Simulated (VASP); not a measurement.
Sr₃SbN (space group Pm-3m): the band gap from VASP (plane waves, PAW) at several levels of theory. Gaps are without spin-orbit coupling. Each level names its cell: its own relaxed one, PBE's, or the starting one. A gap is the smallest over the k-mesh and a band path; hybrids may have named points in place of the path, and GW has the mesh alone.

```json
[
 {"level": "PBEsol (own cell)", "band gap (eV)": "0.15"},
 {"level": "r2SCAN (own cell)", "band gap (eV)": "0.54"}
]
```

The cell of the PBEsol (own cell) run:

```
Sr3NSb
1.0
    5.14429     0.00000     0.00000
    0.00000     5.14429     0.00000
    0.00000     0.00000     5.14429
Sr Sb N
3 1 1
Direct
  0.00000   0.50000   0.50000
  0.50000   0.00000   0.50000
  0.50000   0.50000   0.00000
  0.00000   0.00000   0.00000
  0.50000   0.50000   0.50000
```

Only levels that ran to the end are used. Left out are those held back, those with too coarse a band path, GW runs whose mesh misses a band edge, hybrids' fits of cells that aren't cubic and levels without matching references; a question may draw on a part of the rest.

The structure comes from a computed database's Sr3SbN entry (Pm-3m); how it stands against other phases isn't given here.
